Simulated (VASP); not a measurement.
A convergence study with VASP on GaN (wurtzite): one setting is varied, all else stays as given below, so the limit is that of these other settings.

```xyz
4
Lattice="1.5950 -2.7626 0.0000 1.5950 2.7626 0.0000 0.0000 0.0000 5.1900" Properties=species:S:1:pos:R:3 pbc="T T T"
Ga     1.5950    -0.9209     2.5950
Ga     1.5950     0.9209     0.0000
N      1.5950    -0.9209     4.5516
N      1.5950     0.9209     1.9566
```

Computed with LDA (Ceperley-Alder, Perdew-Zunger), VASP's LDA PAW potentials (set 64) (plane waves; VASP). The tightest run used: 700 eV cut-off, 7×7×4 Γ-centred mesh, Gaussian smearing of 0.010 eV, potentials Ga_d N.

The settings run are ENCUT = 300; ENCUT = 400; ENCUT = 500; ENCUT = 600; ENCUT = 700. From which on does the highest Γ mode stay within 2 cm⁻¹ of the tightest run?

From ENCUT = 500 on: it is off by 0.3 there and by no more than 2 in any finer run, while ENCUT = 400 is off by 3.1.
| setting | highest Γ mode (cm⁻¹) | plane waves | difference judged (cm⁻¹) |
|---|---|---|---|
| ENCUT = 300 | 695.0 | 556 | 23.1 |
| ENCUT = 400 | 668.7 | 848 | 3.1 |
| ENCUT = 500 | 672.1 | 1182 | 0.3 |
| ENCUT = 600 | 672.0 | 1542 | 0.1 |
| ENCUT = 700 | 671.8 | 1935 | 0.0 |

Left out are rungs that failed or repeat a setting and relaxations that didn't move; long series are thinned to 24 rows.

The compound is GaN in the wurtzite structure. The cell was not relaxed at this level. The Γ modes are without LO–TO splitting; the LO modes of this polar crystal lie higher.
